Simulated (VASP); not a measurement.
Computed with PBEsol GGA, VASP's PBE PAW potentials (set 64) (plane waves; VASP).

VASP ran on this input.

**POSCAR**
```
Ru
1.0
  0.0000000000   1.8824446641   1.8824446641
  1.8824446641   0.0000000000   1.8824446641
  1.8824446641   1.8824446641   0.0000000000
Ru
1
Cart
  0.0000000000   0.0000000000   0.0000000000
```

### KPOINTS
```
k-points along high-symmetry lines
15
Line-mode
Reciprocal
  0.000000   0.000000   0.000000 ! GAMMA
  0.500000   0.000000   0.500000 ! X

  0.500000   0.000000   0.500000 ! X
  0.625000   0.250000   0.625000 ! U

  0.375000   0.375000   0.750000 ! K
  0.000000   0.000000   0.000000 ! GAMMA

  0.000000   0.000000   0.000000 ! GAMMA
  0.500000   0.500000   0.500000 ! L

  0.500000   0.500000   0.500000 ! L
  0.500000   0.250000   0.750000 ! W

  0.500000   0.250000   0.750000 ! W
  0.500000   0.000000   0.500000 ! X
```

INCAR:
```
# general
SYSTEM  = Ru
PREC    = Accurate
ENCUT   = 400
LREAL   = .False.
LASPH   = .True.
ICHARG  = 11

# electronic loop
EDIFF   = 1E-7
NELM    = 100
ALGO    = Normal
LMAXMIX = 4

# smearing
ISMEAR  = 0
SIGMA   = 0.05

# functional
GGA     = PS

# output
LWAVE   = .False.
LCHARG  = .False.
LORBIT  = 11
```

POTCAR, in this order: Ru_pv (PBE.64 set). Program: vasp_std. Read from the step before: CHGCAR.

What VASP printed:

### OSZICAR
```
       N       E                     dE             d eps       ncg     rms          rms(c)
DAV:   1     0.849979334396E+02    0.84998E+02   -0.77655E+03  2034   0.112E+03
DAV:   2    -0.931028839866E+01   -0.94308E+02   -0.90201E+02  2055   0.317E+02
DAV:   3    -0.103825432699E+02   -0.10723E+01   -0.10624E+01  2361   0.369E+01
DAV:   4    -0.103867993338E+02   -0.42561E-02   -0.42551E-02  2115   0.233E+00
DAV:   5    -0.103868203960E+02   -0.21062E-04   -0.21062E-04  2274   0.166E-01
DAV:   6    -0.103868205830E+02   -0.18692E-06   -0.18661E-06  2208   0.154E-02
DAV:   7    -0.103868205862E+02   -0.32912E-08   -0.18096E-08  1579   0.147E-03
   1 F= -.10386821E+02 E0= -.10386073E+02  d E =-.149581E-02
```

**OUTCAR**
```
 val. band max:       13.2991798818   @ k =   0.3214   0.0000   0.3214

 cond. band min:      13.3510751442   @ k =   0.2946   0.2946   0.5893



 k-point     1 :       0.0000    0.0000    0.0000
  band No.  band energies     occupation
      1     -29.4449      2.00000
      2     -29.4449      2.00000
      3     -29.4449      2.00000
      4       4.8450      2.00000
      5      10.2720      2.00000
      6      10.2720      2.00000
      7      10.2720      2.00000
      8      12.8099      2.00000
      9      12.8099      2.00000
     10      23.3136      0.00000
     11      27.9377      0.00000

 k-point     2 :       0.0357    0.0000    0.0357
  band No.  band energies     occupation
      1     -29.4596      2.00000
      2     -29.4501      2.00000
      3     -29.4501      2.00000
      4       4.9200      2.00000
      5      10.2131      2.00000
      6      10.3137      2.00000
      7      10.3137      2.00000
      8      12.7451      2.00000
      9      12.8307      2.00000
     10      23.3136      0.00000
     11      28.0667      0.00000

 k-point     3 :       0.0714    0.0000    0.0714
  band No.  band energies     occupation
      1     -29.5026      2.00000
      2     -29.4656      2.00000
      3     -29.4656      2.00000
      4       5.1410      2.00000
      5      10.0430      2.00000
      6      10.4380      2.00000
      7      10.4380      2.00000
      8      12.5586      2.00000
      9      12.8922      2.00000
     10      23.3136      0.00000
     11      28.4452      0.00000

 k-point     4 :       0.1071    0.0000    0.1071
  band No.  band energies     occupation
      1     -29.5713      2.00000
      2     -29.4903      2.00000
      3     -29.4903      2.00000
      4       5.4945      2.00000
      5       9.7803      2.00000
      6      10.6437      2.00000
      7      10.6437      2.00000
      8      12.2743      2.00000
      9      12.9926      2.00000
     10      23.3137      0.00000
...
```

The density is held fixed in this step, so its total energy and stress have no physical meaning.

The structure comes from a measured Ru entry (Fm-3m) of the Crystallography Open Database, whose conditions weren't checked. It was relaxed first, which changed the volume by -5 %.
